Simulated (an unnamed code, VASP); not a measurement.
# TaS2 (1T-TaS2 monolayer) in two plane-wave programs, part 2 of 2

Aim: how closely do two programs agree when they are given the same cell, functional and k mesh? Of the first pair: The structure shown is the start of the unnamed-code relaxation below; VASP solves that cell, so the two are compared at the walk's first step.

VASP 6.6.1 and the unnamed code.

So far: Starting point; the unnamed code: relaxation, PBE with D3(BJ).

## 3. VASP: single point, PBE with D3(BJ), start cell, pair 1

Level of this step: PBE with D3(BJ), zero-moment start; plane waves and PAW (S, Ta_pv) (VASP).

The same cell, functional, mesh and smearing now go to VASP, with its own data sets.

Lines of VASP's logs that name or quote its potential files are left out.

INCAR

```
SYSTEM = TaS2
PREC = Accurate
ENCUT = 400
EDIFF = 1E-06
NELM = 200
ISMEAR = -1
SIGMA = 0.05
LREAL = .FALSE.
ALGO = Normal
GGA = PE
IVDW = 12
NBANDS = 19
ISPIN = 2
MAGMOM = 0 0 -0
LASPH = .TRUE.
LMAXMIX = 4
LORBIT = 11
LWAVE = .FALSE.
LCHARG = .FALSE.
ISIF = 2
LDIPOL = .TRUE.
IDIPOL = 3
DIPOL = 0.5 0.5 0.5
LVHAR = .TRUE.
GGA_COMPAT = .FALSE.
NELMDL = -8
```

POSCAR

```
TaS2
1.0
    3.3400000000      0.0000000000      0.0000000000
   -1.6700000000      2.8925250000      0.0000000000
    0.0000000000      0.0000000000     37.9879600000
S Ta
2 1
Direct
    0.6666666667      0.3333333333      0.4540912436
    0.3333333333      0.6666666667      0.5459087564
    0.0000000000      0.0000000000      0.5000000000
```

KPOINTS

```
Automatic mesh
0
Gamma
12 12 1
0 0 0
```

The projector-augmented-wave data sets are S and Ta_pv (PBE family, release 64).

The run is started by

```console
> mpirun -np 1 vasp_std
```

Numbers of over 12 decimals in the logs are rounded to 6 here.

The log of the run:

```text
[banner, memory and clock lines left out]
running    1 mpi-ranks, on    1 nodes
 distrk:  each k-point on    1 cores,    1 groups
 distr:  one band on    1 cores,    1 groups

 POSCAR found type information on POSCAR S Ta
 POSCAR found :  2 types and       3 ions
 LDA part: xc-table for (Slater+PW92), standard interpolation
 POSCAR, INCAR and KPOINTS ok, starting setup
 FFT: planning ... GRIDC
 FFT: planning ... GRID_SOFT
 FFT: planning ... GRID
 WAVECAR not read
 entering main loop
       N       E                     dE             d eps       ncg     rms          rms(c)
DAV:   1     0.114713742919E+03    0.11471E+03   -0.85273E+03  1844   0.672E+02
DAV:   2    -0.983479849494E+01   -0.12455E+03   -0.11990E+03  2046   0.156E+02
DAV:   3    -0.243103071101E+02   -0.14476E+02   -0.14346E+02  2111   0.526E+01
DAV:   4    -0.245257158864E+02   -0.21541E+00   -0.21464E+00  2118   0.777E+00
DAV:   5    -0.245306967601E+02   -0.49809E-02   -0.49770E-02  1996   0.114E+00
DAV:   6    -0.245309035615E+02   -0.20680E-03   -0.20679E-03  2038   0.225E-01
DAV:   7    -0.245309129207E+02   -0.93592E-05   -0.93586E-05  2029   0.454E-02
DAV:   8    -0.245309133973E+02   -0.47661E-06   -0.47718E-06  1921   0.100E-02    0.155E+01
DAV:   9    -0.229061721238E+02    0.16247E+01   -0.10443E+01  1644   0.158E+01    0.854E+00
DAV:  10    -0.227901465735E+02    0.11603E+00   -0.35058E+00  1652   0.791E+00    0.368E+00
DAV:  11    -0.226259324226E+02    0.16421E+00   -0.92062E-01  1791   0.475E+00    0.832E-01
DAV:  12    -0.226250881082E+02    0.84431E-03   -0.32036E-02  1775   0.104E+00    0.474E-01
DAV:  13    -0.226229093821E+02    0.21787E-02   -0.76746E-03  1843   0.507E-01    0.973E-02
DAV:  14    -0.226226732962E+02    0.23609E-03   -0.90442E-04  1941   0.167E-01    0.787E-02
[...]
DAV:  21    -0.226228136231E+02   -0.51702E-04   -0.22552E-06  1675   0.672E-03    0.395E-03
DAV:  22    -0.226228429842E+02   -0.29361E-04   -0.16550E-06  1620   0.556E-03    0.455E-03
DAV:  23    -0.226228527485E+02   -0.97643E-05   -0.58026E-07  1594   0.255E-03    0.404E-03
DAV:  24    -0.226228591659E+02   -0.64174E-05   -0.12435E-07  1500   0.152E-03    0.126E-03
DAV:  25    -0.226228672501E+02   -0.80841E-05   -0.20382E-07  1535   0.121E-03    0.145E-03
DAV:  26    -0.226228697435E+02   -0.24934E-05   -0.44157E-08  1462   0.689E-04    0.115E-03
DAV:  27    -0.226228711738E+02   -0.14303E-05   -0.24309E-08  1339   0.497E-04    0.557E-04
DAV:  28    -0.226228721678E+02   -0.99403E-06   -0.13095E-08  1366   0.388E-04
   1 F= -.23443262E+02 E0= -.23434466E+02  d E =-.175926E-01  mag=     0.0000
```

Hardware: 1 MPI rank of Intel Xeon Platinum 8488C (Sapphire Rapids), shared host.

From OUTCAR (step 3):

```text
ion  position               nearest neighbor table
   1  0.667  0.333  0.454-   3 2.60   3 2.60   3 2.60
   2  0.333  0.667  0.546-   3 2.60   3 2.60   3 2.60
   3  0.000  0.000  0.500-   1 2.60   2 2.60   1 2.60   2 2.60   1 2.60   2 2.60

  LATTYP: Found a hexagonal cell.
 ALAT       =     3.3400000000
 C/A-ratio  =    11.3736407186

 Subroutine GETGRP returns: Found 12 space group operations
 (whereof 12 operations were pure point group operations)

The static configuration has the point symmetry D_3d.

 Found     19 irreducible k-points:

   k-points           NKPTS =     19   k-points in BZ     NKDIM =     19   number of bands    NBANDS=     19

   dimension x,y,z NGX =    24 NGY =   24 NGZ =  250
   dimension x,y,z NGXF=    48 NGYF=   48 NGZF=  500

   ENCUT  =  400.0 eV  29.40 Ry    5.42 a.u.   5.45  5.45 61.95*2*pi/ulx,y,z

   NELECT =      23.0000    total number of electrons

 k-points in reciprocal lattice and weights: Automatic mesh
   0.00000000  0.00000000  0.00000000       0.007
   0.08333333 -0.00000000  0.00000000       0.042
   0.16666667 -0.00000000  0.00000000       0.042
   0.25000000 -0.00000000  0.00000000       0.042
   0.33333333 -0.00000000  0.00000000       0.042
   0.41666667  0.00000000  0.00000000       0.042
   0.50000000 -0.00000000  0.00000000       0.021
   0.08333333  0.08333333  0.00000000       0.042
   0.16666667  0.08333333  0.00000000       0.083
[...]
0.33333333  0.25000000  0.00000000       0.083
   0.33333333  0.33333333  0.00000000       0.014

 dipolmoment           0.000000      0.000000     -0.000000 electrons x Angstroem

 average (electrostatic) potential at core
       1 -95.2260       2 -95.2260       3 -47.4917

 E-fermi :  -3.6392

 spin component 1
 k-point     1 :       0.0000    0.0000    0.0000
  band No.  band energies     occupation
    ...
      8      -6.1027      1.00000
      9      -6.1027      1.00000
     10      -3.7417      0.88587
     11      -3.7096      0.80337
     12      -3.7096      0.80337
     13      -3.0015      0.00000
     14      -3.0015      0.00000
     15      -0.1664      0.00000
     16      -0.1664      0.00000
     17       0.7424      0.00000
    ...

 k-point     2 :       0.0833   -0.0000    0.0000
  band No.  band energies     occupation
    ...
      7      -6.7507      1.00000
      8      -6.0605      1.00000
      9      -5.7561      1.00000
     10      -4.5202      1.00000
     11      -4.0665      0.99981
     12      -3.6175      0.39297
     13      -2.8259      0.00000
     14      -2.6656      0.00000
     15      -0.3853      0.00000
     16      -0.1546      0.00000
    ...

 k-point     3 :       0.1667   -0.0000    0.0000
  band No.  band energies     occupation
    ...
      8      -5.9891      1.00000
      9      -5.8632      1.00000
     10      -5.5260      1.00000
     11      -4.5341      1.00000
     12      -3.7289      0.85727
     13      -2.6589      0.00000
     14      -2.2189      0.00000
     15      -0.5792      0.00000
     16      -0.0806      0.00000
     17       1.5550      0.00000
    ...

 k-point     4 :       0.2500   -0.0000    0.0000
  band No.  band energies     occupation
    ...
      8      -7.0496      1.00000
      9      -6.0275      1.00000
     10      -5.7596      1.00000
     11      -4.7974      1.00000
     12      -4.1036      0.99991
     13      -2.3121      0.00000
     14      -1.8158      0.00000
     15      -0.3212      0.00000
     16       0.0663      0.00000
     17       2.0329      0.00000
    ...

 k-point     5 :       0.3333   -0.0000    0.0000
  band No.  band energies     occupation
    ...
      8      -7.5269      1.00000
      9      -6.2004      1.00000
     10      -6.1439      1.00000
     11      -4.8580      1.00000
     12      -4.4837      1.00000
     13      -1.7072      0.00000
     14      -1.3672      0.00000
     15       0.2114      0.00000
     16       0.2632      0.00000
     17       1.6215      0.00000
    ...

 k-point     6 :       0.4167    0.0000    0.0000
  band No.  band energies     occupation
    ...
      8      -7.4577      1.00000
      9      -6.3646      1.00000
     10      -6.2851      1.00000
     11      -4.8599      1.00000
     12      -4.7197      1.00000
     13      -0.9300      0.00000
     14      -0.9163      0.00000
     15       0.3001      0.00000
     16       0.7092      0.00000
     17       1.3812      0.00000
    ...

 Edisp (eV)   -0.82039

  Total      -3.25807    -3.25807    -9.04261    -0.00000     0.00000     0.00000
  in kB     -14.22332   -14.22332   -39.47615    -0.00000     0.00000     0.00000
  external pressure =      -22.64 kB  Pullay stress =        0.00 kB

  energy-cutoff  :      400.00
  volume of cell :      367.00
      direct lattice vectors                 reciprocal lattice vectors
     3.340000000  0.000000000  0.000000000     0.299401198  0.172859353  0.000000000
    -1.670000000  2.892525000  0.000000000     0.000000000  0.345718706  0.000000000
     0.000000000  0.000000000 37.987960000     0.000000000  0.000000000  0.026324130

 POSITION                                       TOTAL-FORCE (eV/Angst)
 -----------------------------------------------------------------------------------
      1.67000      0.96417     17.25000         0.000000     -0.000000      2.586191
     -0.00000      1.92835     20.73796        -0.000000      0.000000     -2.586191
      0.00000      0.00000     18.99398         0.000000      0.000000      0.000000
 -----------------------------------------------------------------------------------
    total drift:                                0.000000      0.000000     -0.000000

  FREE ENERGIE OF THE ION-ELECTRON SYSTEM (eV)
  ---------------------------------------------------
  free  energy   TOTEN  =       -23.4432619094 eV

  energy  without entropy=      -23.4256693391  energy(sigma->0) =      -23.43446562

 vacuum level on the upper side and lower side of the slab         1.675         1.675

 total charge
# of ion       s       p       d       tot
------------------------------------------
    1        1.362   2.293   0.000   3.655
    2        1.362   2.293   0.000   3.655
    3        0.277   6.161   2.153   8.592
--------------------------------------------------
tot          3.002  10.747   2.153  15.902

 magnetization (x)
# of ion       s       p       d       tot
------------------------------------------
    1       -0.000   0.000   0.000   0.000
    2       -0.000   0.000   0.000   0.000
    3        0.000   0.000   0.000   0.000
--------------------------------------------------
tot         -0.000   0.000   0.000   0.000

[... 4 further parts left out ...]
```

This run allows spin, but its moments start at zero, where symmetry between the spins tends to hold them. Its electron count is odd, so without a moment it is a metal by construction.

## 4. Comparison

Known differences besides the potentials themselves: the unnamed code cuts the interaction across the vacuum, VASP repeats the sheet with a dipole correction (LDIPOL); the data sets hold 25 valence electrons in the unnamed code (on its PAW soft_1 files) and 23 in VASP; the cutoff is 420 eV in the unnamed code and 400 eV in VASP. Total energies have different zeros and are not compared.

Forces (eV/Å; atoms numbered as in POSCAR):

| atom | unnamed code x, y, z | VASP x, y, z |
| --- | --- | --- |
| S1 | 0.000, 0.000, 2.588 | 0.000, 0.000, 2.586 |
| S2 | 0.000, 0.000, -2.588 | 0.000, 0.000, -2.586 |
| Ta3 | 0.000, 0.000, 0.000 | 0.000, 0.000, 0.000 |

The forces differ by 1.0 meV/Å r.m.s., which is 0.1 % of the r.m.s. force of 1.219 eV/Å (both taken over all components). Moments aren't recorded for both runs of this pair, so they may hold unlike magnetic states. Where the cell holds vacuum, a pressure given here is an average over it and none of the material.

## 5. The unnamed code: relaxation, PBE with D3(BJ)

This run makes the geometry at which the two programs are then compared.

The structure compared here is the end of the unnamed-code relaxation.

This is the run of step 2 again, met here at its other cell.

## 6. VASP: single point, PBE with D3(BJ), relaxed cell, pair 2

The same cell, functional, mesh and smearing now go to VASP, with its own data sets.

INCAR is that of step 3.

POSCAR

```
TaS2
1.0
    3.3459082574      0.0000000000      0.0000000000
   -1.6729541287      2.8976415496      0.0000000000
    0.0000000000      0.0000000000     37.9879602423
S Ta
2 1
Direct
    0.6666666667      0.3333333333      0.4594643566
    0.3333333333      0.6666666667      0.5405356434
    0.0000000000      0.0000000000      0.5000000000
```

KPOINTS is that of step 3.

The run is started by

```console
> mpirun -np 1 vasp_std
```

The log of the run:

```text
[... set-up lines as in an earlier step ...]
 entering main loop
       N       E                     dE             d eps       ncg     rms          rms(c)
DAV:   1     0.123595523398E+03    0.12360E+03   -0.85675E+03  1820   0.672E+02
DAV:   2    -0.935740862557E+01   -0.13295E+03   -0.12725E+03  2055   0.161E+02
DAV:   3    -0.245698569938E+02   -0.15212E+02   -0.15086E+02  2050   0.543E+01
DAV:   4    -0.247798800037E+02   -0.21002E+00   -0.20909E+00  2188   0.784E+00
[...]
DAV:  26    -0.231507999907E+02   -0.27046E-05   -0.37486E-08  1576   0.545E-04    0.286E-04
DAV:  27    -0.231508015498E+02   -0.15591E-05   -0.19356E-08  1419   0.385E-04    0.361E-04
DAV:  28    -0.231508021121E+02   -0.56227E-06   -0.39290E-09  1392   0.215E-04
   1 F= -.24005467E+02 E0= -.23998864E+02  d E =-.132062E-01  mag=    -0.0000
```

From OUTCAR (step 6):

```text
 Edisp (eV)   -0.85466

  Total      -0.01445    -0.01445     0.01719     0.00000     0.00000    -0.00000
  in kB      -0.06287    -0.06287     0.07480     0.00000     0.00000    -0.00000
  external pressure =       -0.02 kB  Pullay stress =        0.00 kB

 POSITION                                       TOTAL-FORCE (eV/Angst)
 -----------------------------------------------------------------------------------
      1.67295      0.96588     17.45411        -0.000000     -0.000000     -0.013296
     -0.00000      1.93176     20.53385         0.000000      0.000000      0.013296
      0.00000      0.00000     18.99398         0.000000      0.000000      0.000000
 -----------------------------------------------------------------------------------
    total drift:                               -0.000000     -0.000000     -0.000000

  FREE ENERGIE OF THE ION-ELECTRON SYSTEM (eV)
  ---------------------------------------------------
  free  energy   TOTEN  =       -24.0054669101 eV

  energy  without entropy=      -23.9922606890  energy(sigma->0) =      -23.99886380

 magnetization (x)
# of ion       s       p       d       tot
------------------------------------------
    1       -0.000   0.000   0.000   0.000
    2       -0.000   0.000   0.000   0.000
    3       -0.000   0.000  -0.000  -0.000
--------------------------------------------------
tot         -0.000   0.000  -0.000  -0.000

[... 1 part as in an earlier step ...]

[... 2 further parts left out ...]
[key lines of the parts left out:]
E-fermi :  -3.3525
```

## 7. Side by side

What differs besides the data sets and the points named for the pairs above, as far as they apply: the data sets hold 25 valence electrons in the unnamed code (on its PAW soft_1 files) and 23 in VASP. Total energies have different zeros and are not compared.

The largest component of a force difference here is 10 meV/Å. Where the cell holds vacuum, a pressure given here is an average over it and none of the material.

## 8. Outcome

```yaml
r_m_s_force_difference_single_point_pbe_with_d3_bj_start_cell_pair_1: 0.081 % of the r.m.s. force
r_m_s_force_difference_single_point_pbe_with_d3_bj_relaxed_cell_pair_2: 4.8 meV/Å
```

The r.m.s. force difference is 4.8 meV/Å (single point, PBE with D3(BJ), relaxed cell, pair 2), within the 12 meV/Å picked in this series as the mark of a large difference. The data sets hold unlike numbers of valence electrons (25 in the unnamed code and 23 in VASP), so part of the differences may come from the potentials. How closely two codes agree says nothing of how well the functional describes the real material.

[Lines on the potential files, build, host, timing and source positions are cut from VASP's logs without a mark.]

[Logs are printed without paths, hosts, clocks, repeated set-up lines and the standing remarks that a program may print on its own settings, such as how far it seeks lower states.]

[Hosts, paths, dates, database ids (printed as entryN), source tags and the programs' standing remarks are cut or masked in the printed files.]

[VASP runs that did not converge can be left out without a line of their own.]
